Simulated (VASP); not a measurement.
VASP runs on TiB2 (AlB2 type) share one base input (PBE GGA, plane waves, VASP's PBE PAW potentials (set 64)) and change the settings named in each case.

**KPOINTS**
```
Automatic
0
Gamma
10 10 9
0 0 0
```

**INCAR**
```
SYSTEM = TiB2
PREC = Accurate
ENCUT = 520
EDIFF = 1E-6
NELM = 100
ALGO = Normal
LREAL = .FALSE.
LASPH = .TRUE.
ISMEAR = 1
SIGMA = 0.1
GGA = PE
LMAXMIX = 4
LWAVE = .FALSE.
LCHARG = .FALSE.
ISIF = 2
```

### POSCAR
```
TiB2
1.0
  1.5044090000  -2.6766680000   0.0000000000
  1.5044090000   2.6766680000   0.0000000000
  0.0000000000   0.0000000000   3.1769390000
Ti B
1 2
Cart
  0.0000000000   0.0000000000   0.0000000000
  1.5044090000   0.8922244511   1.5884695000
  1.5732146500  -0.8922244511   1.5884695000
```

POTCAR, in this order: Ti_sv B (PBE.64 set). Program: vasp_std.

```json
[
 {"change": "base run", "E(σ→0) (eV/atom)": "-8.1174", "pressure (GPa)": "1.14", "largest force (eV/Å)": "1.348"},
 {"change": "GGA = PS", "E(σ→0) (eV/atom)": "-8.5709", "pressure (GPa)": "[?]", "largest force (eV/Å)": "[?]"},
 {"change": "GGA = RP", "E(σ→0) (eV/atom)": "-7.7475", "pressure (GPa)": "5.66", "largest force (eV/Å)": "1.374"},
 {"change": "AGGAC = 0.0, GGA = BO, LUSE_VDW = .TRUE., PARAM1 = 0.1833333333, PARAM2 = 0.22", "E(σ→0) (eV/atom)": "-6.6035", "pressure (GPa)": "[?]", "largest force (eV/Å)": "[?]"}
]
```

Question: What belongs in the gaps?

Answer: 
- GGA = PS, pressure (GPa): -4.10
- GGA = PS, largest force (eV/Å): 1.358
- AGGAC = 0.0, GGA = BO, LUSE_VDW = .TRUE., PARAM1 = 0.1833333333, PARAM2 = 0.22, pressure (GPa): 1.41
- AGGAC = 0.0, GGA = BO, LUSE_VDW = .TRUE., PARAM1 = 0.1833333333, PARAM2 = 0.22, largest force (eV/Å): 1.287

Energies of different potentials or functionals have different zeros.

Left out are runs that ran out of time, are held back, or changed the cell or the kind of run, fixed moments of cells without a moment, rows past the twelfth, gaps on odd meshes, pressures of charged cells and columns that move by less than the noise.

The compound is TiB2 in the AlB2 type structure. The cell was not relaxed at this level, it is distorted from the ideal structure.
